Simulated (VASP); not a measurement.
An input for Quantum ESPRESSO's pw.x (written as the equivalent of a VASP run, and not itself run):

```
&CONTROL
  calculation = 'scf'
  pseudo_dir = './pseudo'
  outdir = './out'
  tprnfor = .true.
  tstress = .true.
/
&SYSTEM
  ibrav = 0
  nat = 1
  ntyp = 1
  ecutwfc = 56.6
  occupations = 'smearing'
  smearing = 'methfessel-paxton'
  degauss = 0.00735
  input_dft = 'pbe'
/
&ELECTRONS
  conv_thr = 7.3e-09
  electron_maxstep = 100
/
ATOMIC_SPECIES
  Ba 137.327 Ba.upf
CELL_PARAMETERS angstrom
    -2.5257332    2.5131673    2.5257332
     2.5257332   -2.5131673    2.5257332
     2.5257332    2.5131673   -2.5257332
ATOMIC_POSITIONS crystal
  Ba   0.0000000  0.0000000  1.0000000
K_POINTS automatic
  10 10 10 0 0 0
```

Task: Write the VASP files for the same calculation (PBE).

Result: One answer among several that fit: 
**KPOINTS**
```
Automatic mesh
0
Gamma
10 10 10
0 0 0
```

**INCAR**
```
SYSTEM = Ba
PREC = Accurate
ENCUT = 480
EDIFF = 1E-7
NELM = 100
ALGO = Normal
LREAL = .FALSE.
LASPH = .TRUE.
ISMEAR = 1
SIGMA = 0.1
GGA = PE
LMAXMIX = 4
LWAVE = .FALSE.
LCHARG = .FALSE.
ISIF = 2
```

POSCAR:
```
Ba
1.0
 -2.5257331778   2.5131673411   2.5257331778
  2.5257331778  -2.5131673411   2.5257331778
  2.5257331778   2.5131673411  -2.5257331778
Ba
1
Cart
  2.5257331778   2.5131673411  -2.5257331778
```

POTCAR, in this order: Ba_sv (PBE.64 set). Program: vasp_std.

What does not carry over: the potentials are each code's own (VASP's PAW set, PseudoDojo norm-conserving files in pw.x), so ENCUT and ecutwfc are chosen apart and not converted; conv_thr bounds pw.x's estimated SCF error, while EDIFF bounds the energy change between steps.

The compound is Ba in the bcc structure. This cell was strained or had an atom moved on purpose.
